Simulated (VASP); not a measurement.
# CoSi2: a series over U

What does DFT+U do to CoSi2? The start is a cell from a database of measured crystal structures.

Method: LDA, spin-polarised from a ferromagnetic start; plane waves and PAW (Co, Si), in the first sound run; inputs show where later runs differ, in VASP 6.6.1.

The database entry behind the starting cell differs from later determinations by our own check (0.1 to 0.3 % short, probably kX units), so it need not match the best structure at ambient conditions.

## (1) The starting structure

Symmetry: Fm-3m, No. 225, cubic system. Conventional cell: a = 5.356 Å, b = 5.356 Å, c = 5.356 Å, α = 90.00°, β = 90.00°, γ = 90.00°. Nearest to Co lie 8 Si at 2.32 Å. Si has 4 Co at 2.32 Å nearest. Farther neighbours are not listed.

## (2) Series over U, start order fm, U 0

U penalises partly filled orbitals; repeating the run over U shows how far moments and gap depend on it.

File INCAR:

```
SYSTEM = CoSi2
PREC = Accurate
ENCUT = 350
EDIFF = 1E-06
NELM = 150
ISMEAR = 0
SIGMA = 0.05
LREAL = .FALSE.
ALGO = Normal
GGA = CA
NBANDS = 26
ISPIN = 2
MAGMOM = 2 2 0 0 0 0
LASPH = .TRUE.
LMAXMIX = 4
LORBIT = 11
LWAVE = .FALSE.
LCHARG = .FALSE.
AMIX = 0.2
BMIX = 1E-04
AMIX_MAG = 0.8
BMIX_MAG = 1E-04
NEDOS = 1200
```

File POSCAR:

```
CoSi2
1.0
    0.0000000000      2.6780000000      2.6780000000
    5.3560000000      0.0000000000      5.3560000000
    2.6780000000      2.6780000000      0.0000000000
Co Si
2 4
Direct
    0.0000000000      0.0000000000      0.0000000000
    0.0000000000      0.5000000000      0.0000000000
    0.7500000000      0.3750000000      0.7500000000
    0.7500000000      0.8750000000      0.7500000000
    0.2500000000      0.1250000000      0.2500000000
    0.2500000000      0.6250000000      0.2500000000
```

File KPOINTS:

```
Automatic mesh
0
Gamma
6 6 6
0 0 0
```

The projector-augmented-wave data sets are Co and Si (LDA family, release 64).

Launch:

```bash
$ mpirun -np 1 vasp_std
```

Log:

```text
[banner, memory and clock lines left out]
running    1 mpi-ranks, on    1 nodes
 distrk:  each k-point on    1 cores,    1 groups
 distr:  one band on    1 cores,    1 groups

 POSCAR found type information on POSCAR CoSi
 POSCAR found :  2 types and       6 ions
 LDA part: xc-table for (Slater(with rela. corr.)+CA(PZ))
 , standard interpolation
 POSCAR, INCAR and KPOINTS ok, starting setup
 FFT: planning ... GRIDC
 FFT: planning ... GRID_SOFT
 FFT: planning ... GRID
 WAVECAR not read
 entering main loop
       N       E                     dE             d eps       ncg     rms          rms(c)
DAV:   1     0.150885627685E+03    0.15089E+03   -0.10790E+04  3328   0.964E+02
DAV:   2    -0.348043462792E+02   -0.18569E+03   -0.17368E+03  3366   0.246E+02
DAV:   3    -0.455773919004E+02   -0.10773E+02   -0.10362E+02  4276   0.687E+01
DAV:   4    -0.459104709700E+02   -0.33308E+00   -0.33147E+00  4244   0.122E+01
DAV:   5    -0.459239138654E+02   -0.13443E-01   -0.13433E-01  4578   0.240E+00    0.226E+01
DAV:   6    -0.454431714167E+02    0.48074E+00   -0.19017E+01  4506   0.687E+01    0.127E+01
DAV:   7    -0.440523397086E+02    0.13908E+01   -0.50529E+00  4464   0.408E+01    0.837E+00
DAV:   8    -0.438720925597E+02    0.18025E+00   -0.74517E-01  4786   0.643E+00    0.442E+00
DAV:   9    -0.437766320681E+02    0.95460E-01   -0.24420E-01  4198   0.748E+00    0.176E+00
DAV:  10    -0.437661601225E+02    0.10472E-01   -0.25915E-02  4694   0.149E+00    0.605E-01
DAV:  11    -0.437655321854E+02    0.62794E-03   -0.29358E-03  4910   0.532E-01    0.309E-01
DAV:  12    -0.437651159285E+02    0.41626E-03   -0.43898E-04  4612   0.243E-01    0.196E-01
DAV:  13    -0.437648239017E+02    0.29203E-03   -0.24353E-04  5086   0.172E-01    0.522E-02
DAV:  14    -0.437648341010E+02   -0.10199E-04   -0.64636E-05  3772   0.714E-02    0.214E-02
DAV:  15    -0.437648326768E+02    0.14242E-05   -0.32504E-06  3356   0.148E-02    0.143E-02
DAV:  16    -0.437648289901E+02    0.36868E-05   -0.35858E-06  3152   0.171E-02    0.537E-03
DAV:  17    -0.437648290997E+02   -0.10960E-06   -0.10975E-06  2182   0.676E-03
   1 F= -.43764829E+02 E0= -.43763959E+02  d E =-.174034E-02  mag=     0.0000
```

The job ended after 38 s (1 MPI rank of AMD EPYC 9R45, shared host; peak memory 0.16 GiB).

The logs omit lines about the potential files and the build; timing stands in the text.

OUTCAR, selected parts (step 2):

```text
ion  position               nearest neighbor table
   1  0.000  0.000  0.000-   4 2.32   5 2.32   3 2.32   4 2.32   5 2.32   6 2.32   4 2.32   5 2.32

  LATTYP: Found a trigonal (rhomboedric) cell.
 ALAT       =     6.5597335312
 COS(alpha) =     0.8333333333

 Subroutine GETGRP returns: Found 12 space group operations
 (whereof 12 operations were pure point group operations)

The static configuration has the point symmetry D_3d.

 Found     32 irreducible k-points:

   k-points           NKPTS =     32   k-points in BZ     NKDIM =     32   number of bands    NBANDS=     26

   dimension x,y,z NGX =    24 NGY =   48 NGZ =   24
   dimension x,y,z NGXF=    48 NGYF=   96 NGZF=   48

   ENCUT  =  350.0 eV  25.72 Ry    5.07 a.u.   5.78 11.55  5.78*2*pi/ulx,y,z

   NELECT =      34.0000    total number of electrons

 k-points in reciprocal lattice and weights: Automatic mesh
   0.00000000  0.00000000  0.00000000       0.005
   0.16666667  0.00000000  0.00000000       0.028
   0.33333333  0.00000000  0.00000000       0.028
   0.50000000  0.00000000  0.00000000       0.014
   0.00000000  0.16666667  0.00000000       0.009
   0.16666667  0.16666667  0.00000000       0.028
   0.33333333  0.16666667  0.00000000       0.028
   0.50000000  0.16666667  0.00000000       0.028
  -0.33333333  0.16666667  0.00000000       0.028
[...]
-0.33333333  0.00000000  0.33333333       0.028
  -0.33333333  0.16666667  0.33333333       0.028

 average (electrostatic) potential at core
       1 -78.0249       2 -78.0249       3 -81.0499       4 -81.0499       5 -81.0499
       6 -81.0499

 E-fermi :  10.0574

 spin component 1
 k-point     1 :       0.0000    0.0000    0.0000
  band No.  band energies     occupation
    ...
     11       8.0969      1.00000
     12       8.3592      1.00000
     13       8.3592      1.00000
     14       9.5521      1.00000
     15       9.5521      1.00000
     16      10.6636      0.00000
     17      12.6217      0.00000
     18      13.4127      0.00000
     19      13.4127      0.00000
     20      13.4130      0.00000
    ...

 k-point     2 :       0.1667    0.0000    0.0000
  band No.  band energies     occupation
    ...
     11       7.9953      1.00000
     12       8.1075      1.00000
     13       8.2853      1.00000
     14       9.2132      1.00000
     15       9.3783      1.00000
     16      10.1511      0.00403
     17      11.7225      0.00000
     18      11.9508      0.00000
     19      11.9549      0.00000
     20      12.1115      0.00000
    ...

 k-point     3 :       0.3333    0.0000    0.0000
  band No.  band energies     occupation
    ...
     12       8.0405      1.00000
     13       8.1102      1.00000
     14       8.3661      1.00000
     15       8.7932      1.00000
     16       8.8675      1.00000
     17      10.4666      0.00000
     18      10.4720      0.00000
     19      11.8037      0.00000
     20      12.5288      0.00000
     21      13.6268      0.00000
    ...

 k-point     4 :       0.5000    0.0000    0.0000
  band No.  band energies     occupation
    ...
     14       8.3586      1.00000
     15       8.3595      1.00000
     16       8.6673      1.00000
     17       9.5470      1.00000
     18       9.5534      1.00000
     19      11.5431      0.00000
     20      12.6275      0.00000
     21      12.9175      0.00000
     22      13.4246      0.00000
     23      13.4272      0.00000
    ...

 k-point     5 :       0.0000    0.1667    0.0000
  band No.  band energies     occupation
    ...
     11       8.0652      1.00000
     12       8.2119      1.00000
     13       8.2119      1.00000
     14       9.8453      1.00000
     15       9.8453      1.00000
     16      10.7577      0.00000
     17      12.0120      0.00000
     18      12.6201      0.00000
     19      12.6864      0.00000
     20      12.6864      0.00000
    ...

 k-point     6 :       0.1667    0.1667    0.0000
  band No.  band energies     occupation
    ...
     11       7.9108      1.00000
     12       8.1453      1.00000
     13       8.3272      1.00000
     14       9.0527      1.00000
     15       9.5735      1.00000
     16      10.5224      0.00000
     17      11.3391      0.00000
     18      11.4088      0.00000
     19      12.2247      0.00000
     20      12.4985      0.00000
    ...

  Total       -4.0680853     -4.0680853     -4.0680853      0.0029865      0.0029865     -0.0029865
  in kB      -84.8416143    -84.8416143    -84.8416143      0.0622841      0.0622841     -0.0622841
  external PRESSURE =     -84.8416143 kB  Pullay stress =       0.0000000 kB

  energy-cutoff  :      350.00
  volume of cell :       76.82
      direct lattice vectors                 reciprocal lattice vectors
     0.000000000  2.678000000  2.678000000    -0.186706497  0.186706497  0.186706497
     5.356000000  0.000000000  5.356000000     0.093353249 -0.093353249  0.093353249
     2.678000000  2.678000000  0.000000000     0.186706497  0.186706497 -0.186706497

 POSITION                                       TOTAL-FORCE (eV/Angst)
 -----------------------------------------------------------------------------------
      0.00000      0.00000      0.00000         0.000000     -0.000000     -0.000000
      2.67800      0.00000      2.67800         0.000000     -0.000000     -0.000000
      4.01700      4.01700      4.01700        -0.028060      0.028060     -0.028060
      6.69500      4.01700      6.69500        -0.028060      0.028060     -0.028060
      1.33900      1.33900      1.33900         0.028060     -0.028060      0.028060
      4.01700      1.33900      4.01700         0.028060     -0.028060      0.028060
 -----------------------------------------------------------------------------------
    total drift:                               -0.000000     -0.000000      0.000000

  FREE ENERGIE OF THE ION-ELECTRON SYSTEM (eV)
  ---------------------------------------------------
  free  energy   TOTEN  =       -43.7648290997 eV

  energy  without entropy=      -43.7630887549  energy(sigma->0) =      -43.76395893

 total charge
# of ion       s       p       d       tot
------------------------------------------
    1        0.544   0.716   7.611   8.870
    2        0.544   0.716   7.611   8.870
    3        0.725   0.879   0.000   1.603
    4        0.725   0.879   0.000   1.603
    5        0.725   0.879   0.000   1.603
    6        0.725   0.879   0.000   1.603
--------------------------------------------------
tot          3.985   4.947  15.221  24.153

 magnetization (x)
# of ion       s       p       d       tot
------------------------------------------
    1       -0.000   0.000   0.000   0.000
    2       -0.000   0.000   0.000   0.000
    3        0.000   0.000   0.000   0.000
    4        0.000   0.000   0.000   0.000
    5        0.000   0.000   0.000   0.000
    6        0.000   0.000   0.000   0.000
--------------------------------------------------
tot         -0.000   0.000   0.000   0.000

[... 5 further parts left out ...]
```

The k-mesh is coarse for a metal.

Numbers from this step:

| Property | Result |
| --- | --- |
| electronic cycles | 17 |
| electrons | 34 |
| free energy (TOTEN) | -43.76 eV |
| energy at zero smearing | -43.76 eV |
| Fermi energy | 10.06 eV |
| labelled metallic, from the levels on this mesh | yes |

The spin moment in the PAW sphere vanishes on all atoms.

Energy at zero smearing: -43.76396 eV.

## (3) Series over U, start order AFM, U 0

This step: LDA, spin-polarised from an antiferromagnetic start; plane waves and PAW (Co, Si) (VASP 6.6.1).

Edit INCAR of step 2 so:

```diff
@@ -12,3 +12,3 @@
 ISPIN = 2
-MAGMOM = 2 2 0 0 0 0
+MAGMOM = 2 -2 0 0 0 0
 LASPH = .TRUE.
```

POSCAR is that of step 2.

KPOINTS is that of step 2.

Launch:

```bash
$ mpirun -np 1 vasp_std
```

Log:

```text
[... set-up lines as in an earlier step ...]
 entering main loop
       N       E                     dE             d eps       ncg     rms          rms(c)
DAV:   1     0.151066697067E+03    0.15107E+03   -0.10725E+04  3328   0.962E+02
DAV:   2    -0.347954830975E+02   -0.18586E+03   -0.17370E+03  3372   0.247E+02
DAV:   3    -0.456389514214E+02   -0.10843E+02   -0.10441E+02  4288   0.691E+01
DAV:   4    -0.459686195816E+02   -0.32967E+00   -0.32826E+00  4308   0.122E+01
DAV:   5    -0.459815496418E+02   -0.12930E-01   -0.12921E-01  4624   0.236E+00    0.222E+01
DAV:   6    -0.454062835141E+02    0.57527E+00   -0.19544E+01  4534   0.698E+01    0.129E+01
DAV:   7    -0.440382745233E+02    0.13680E+01   -0.49393E+00  4452   0.415E+01    0.832E+00
DAV:   8    -0.438806499879E+02    0.15762E+00   -0.88763E-01  5282   0.113E+01    0.435E+00
DAV:   9    -0.437667998113E+02    0.11385E+00   -0.29471E-01  4122   0.805E+00    0.168E+00
DAV:  10    -0.437650658663E+02    0.17339E-02   -0.38807E-02  5228   0.377E+00    0.623E-01
DAV:  11    -0.437652928076E+02   -0.22694E-03   -0.43657E-03  4222   0.615E-01    0.312E-01
DAV:  12    -0.437650560222E+02    0.23679E-03   -0.54978E-04  4542   0.256E-01    0.176E-01
DAV:  13    -0.437648958927E+02    0.16013E-03   -0.18173E-04  3762   0.111E-01    0.120E-01
DAV:  14    -0.437648321719E+02    0.63721E-04   -0.84339E-05  5244   0.856E-02    0.395E-02
DAV:  15    -0.437648311718E+02    0.10001E-05   -0.17310E-05  4290   0.496E-02    0.180E-02
DAV:  16    -0.437648297307E+02    0.14411E-05   -0.28312E-06  2400   0.228E-02    0.138E-02
DAV:  17    -0.437648289999E+02    0.73078E-06   -0.14066E-06  2086   0.161E-02
   1 F= -.43764829E+02 E0= -.43763959E+02  d E =-.174026E-02  mag=    -0.0000
```

Wall time 38 s (1 MPI rank); peak memory 0.16 GiB.

Parts of OUTCAR (step 3):

```text
The static configuration has the point symmetry D_3d.

 Found     32 irreducible k-points:

   NELECT =      34.0000    total number of electrons

 E-fermi :  10.0574

 spin component 1
 k-point     1 :       0.0000    0.0000    0.0000
  band No.  band energies     occupation
    ...
     11       8.0969      1.00000
     12       8.3591      1.00000
     13       8.3591      1.00000
     14       9.5521      1.00000
     15       9.5521      1.00000
     16      10.6638      0.00000
     17      12.6218      0.00000
     18      13.4127      0.00000
     19      13.4127      0.00000
     20      13.4131      0.00000
    ...

 k-point     2 :       0.1667    0.0000    0.0000
  band No.  band energies     occupation
    ...
     11       7.9953      1.00000
     12       8.1075      1.00000
     13       8.2853      1.00000
     14       9.2132      1.00000
     15       9.3783      1.00000
     16      10.1511      0.00403
     17      11.7226      0.00000
     18      11.9508      0.00000
     19      11.9549      0.00000
     20      12.1116      0.00000
    ...

 k-point     3 :       0.3333    0.0000    0.0000
  band No.  band energies     occupation
    ...
     12       8.0405      1.00000
     13       8.1102      1.00000
     14       8.3660      1.00000
     15       8.7932      1.00000
     16       8.8675      1.00000
     17      10.4666      0.00000
     18      10.4720      0.00000
     19      11.8037      0.00000
     20      12.5289      0.00000
     21      13.6268      0.00000
    ...

 k-point     4 :       0.5000    0.0000    0.0000
  band No.  band energies     occupation
    ...
     14       8.3586      1.00000
     15       8.3595      1.00000
     16       8.6673      1.00000
     17       9.5470      1.00000
     18       9.5535      1.00000
     19      11.5432      0.00000
     20      12.6275      0.00000
     21      12.9175      0.00000
     22      13.4247      0.00000
     23      13.4273      0.00000
    ...

  Total       -4.0765795     -4.0765795     -4.0765795      0.0031841      0.0031841     -0.0031841
  in kB      -85.0187654    -85.0187654    -85.0187654      0.0664050      0.0664050     -0.0664050
  external PRESSURE =     -85.0187654 kB  Pullay stress =       0.0000000 kB

 POSITION                                       TOTAL-FORCE (eV/Angst)
 -----------------------------------------------------------------------------------
      0.00000      0.00000      0.00000         0.000000     -0.000000     -0.000000
      2.67800      0.00000      2.67800         0.000000     -0.000000     -0.000000
      4.01700      4.01700      4.01700        -0.028073      0.028073     -0.028073
      6.69500      4.01700      6.69500        -0.028073      0.028073     -0.028073
      1.33900      1.33900      1.33900         0.028073     -0.028073      0.028073
      4.01700      1.33900      4.01700         0.028073     -0.028073      0.028073
 -----------------------------------------------------------------------------------
    total drift:                               -0.000000     -0.000000      0.000000

  FREE ENERGIE OF THE ION-ELECTRON SYSTEM (eV)
  ---------------------------------------------------
  free  energy   TOTEN  =       -43.7648289999 eV

  energy  without entropy=      -43.7630887378  energy(sigma->0) =      -43.76395887

 magnetization (x)
# of ion       s       p       d       tot
------------------------------------------
    1       -0.000  -0.000  -0.000  -0.000
    2        0.000   0.000   0.000   0.000
    3       -0.000  -0.000   0.000  -0.000
    4        0.000   0.000   0.000   0.000
    5        0.000   0.000   0.000   0.000
    6       -0.000  -0.000   0.000  -0.000
--------------------------------------------------
tot          0.000   0.000   0.000   0.000

[... 9 parts as in an earlier step ...]

[... 4 further parts left out ...]
```

Energy at zero smearing: -43.76396 eV.

The run ends at a pressure of -8.50 GPa, with forces up to 0.049 eV/Å.

## (4) Series over U, start order fm, U 3

This step: LDA, DFT+U (Co d 3 eV), spin-polarised from a ferromagnetic start; plane waves and PAW (Co, Si) (VASP 6.6.1).

Edit INCAR of step 3 so:

```diff
@@ -12,3 +12,9 @@
 ISPIN = 2
-MAGMOM = 2 -2 0 0 0 0
+MAGMOM = 2 2 0 0 0 0
+LDAU = .TRUE.
+LDAUTYPE = 2
+LDAUL = 2 -1
+LDAUU = 3 0
+LDAUJ = 0 0
+LDAUPRINT = 1
 LASPH = .TRUE.
```

POSCAR is that of step 3.

KPOINTS is that of step 3.

Launch:

```bash
$ mpirun -np 1 vasp_std
```

Log:

```text
[... set-up lines as in an earlier step ...]
 entering main loop
       N       E                     dE             d eps       ncg     rms          rms(c)
DAV:   1     0.156120048991E+03    0.15612E+03   -0.10888E+04  3328   0.968E+02
DAV:   2    -0.285300230654E+02   -0.18465E+03   -0.17330E+03  3380   0.245E+02
DAV:   3    -0.391952752067E+02   -0.10665E+02   -0.10300E+02  4286   0.704E+01
DAV:   4    -0.394924891295E+02   -0.29721E+00   -0.29589E+00  4238   0.116E+01
[...]
DAV:  16    -0.385251951227E+02    0.21451E-05   -0.19490E-06  2432   0.141E-02    0.798E-03
DAV:  17    -0.385251939914E+02    0.11314E-05   -0.25308E-06  2674   0.113E-02    0.262E-03
DAV:  18    -0.385251940107E+02   -0.19332E-07   -0.37737E-07  1828   0.576E-03
   1 F= -.38525194E+02 E0= -.38524279E+02  d E =-.182936E-02  mag=     0.0003
```

Run time: 40 s. Hardware: 1 MPI rank; peak memory 0.16 GiB.

OUTCAR, selected parts (step 4):

```text
  Total       -5.7578433     -5.7578433     -5.7578433     -0.0052345     -0.0052345      0.0052345
  in kB     -120.0822207   -120.0822207   -120.0822207     -0.1091681     -0.1091681      0.1091681
  external PRESSURE =    -120.0822207 kB  Pullay stress =       0.0000000 kB

 POSITION                                       TOTAL-FORCE (eV/Angst)
 -----------------------------------------------------------------------------------
      0.00000      0.00000      0.00000        -0.000000     -0.000000     -0.000000
      2.67800      0.00000      2.67800        -0.000000     -0.000000     -0.000000
      4.01700      4.01700      4.01700        -0.026998      0.026998     -0.026998
      6.69500      4.01700      6.69500        -0.026998      0.026998     -0.026998
      1.33900      1.33900      1.33900         0.026998     -0.026998      0.026998
      4.01700      1.33900      4.01700         0.026998     -0.026998      0.026998
 -----------------------------------------------------------------------------------
    total drift:                               -0.000000     -0.000000      0.000000

  FREE ENERGIE OF THE ION-ELECTRON SYSTEM (eV)
  ---------------------------------------------------
  free  energy   TOTEN  =       -38.5251940107 eV

  energy  without entropy=      -38.5233646477  energy(sigma->0) =      -38.52427933

 magnetization (x)
# of ion       s       p       d       tot
------------------------------------------
    1       -0.000  -0.000  -0.000  -0.000
    2       -0.000  -0.000  -0.000  -0.000
    3        0.000   0.000   0.000   0.000
    4        0.000   0.000   0.000   0.000
    5        0.000   0.000   0.000   0.000
    6        0.000   0.000   0.000   0.000
--------------------------------------------------
tot          0.000   0.000  -0.000  -0.000

[... 2 parts as in an earlier step ...]

[... 1 further part left out ...]
[key lines of the parts left out:]
E-fermi :   9.8772
```

A U on the itinerant d states of such a compound is hard to justify; it moves the bands at the Fermi level.

Energy at zero smearing: -38.52428 eV.

(Continued in part 2 of 3.)

[Lines on the potential files, build, host, timing and source positions are cut from VASP's logs without a mark.]

[Logs are printed without paths, hosts, clocks, repeated set-up lines and the standing remarks that a program may print on its own settings, such as how far it seeks lower states.]

[Hosts, paths, dates, database ids (printed as entryN), source tags and the programs' standing remarks are cut or masked in the printed files.]

[In band tables of VASP the shares of atoms and orbitals are scaled to a sum of 1 inside the atoms' spheres.]

[Runs that stopped without an error message from VASP are left out.]
